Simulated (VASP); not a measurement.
Runs of VASP 6.6.1 on Ni5C2. The cell holds a slab with vacuum, 7 atoms: a = 2.492 Å, b = 2.492 Å, c = 24.536 Å, α = 90.00°, β = 90.00°, γ = 120.00°. The cell was built by a generator and needn't be a form met in nature.

| level | gap on the mesh (eV) | moment (μB) | largest force (eV/Å) |
| --- | --- | --- | --- |
| optB86b-vdW | none | 3.32 | 0.33 |
| rev-vdW-DF2 | none | 3.30 | (b) |
| vdW-DF | none | 3.29 | (a) |
| vdW-DF2 | none | 3.15 | 0.33 |
| optB88-vdW | none | 3.21 | 0.20 |

Alike in all rows: task single point; potentials or basis VASP PAW PBE potentials, release 64 (Ni, C); spin collinear, ferromagnetic start; cell as given; k mesh 12 × 12 × 1; cutoff (eV) 520; smearing fermi-dirac 0.05 eV.

Question: Fill in the values left out.

Answer: (a) 0.13; (b) 0.31.

Caveats: the PAW data sets were made with another functional, which shifts forces and pressure a little.

A gap of «none» marks a metal or a gap under the smearing width.

Run times: 5 timed runs behind this (inputs of 7 atoms) needed 14 to 28 min of wall time each (median 15 min), on one MPI rank of Intel Xeon Platinum 8259CL (Skylake/Cascade Lake). The hosts were shared with other jobs, which can slow a run.
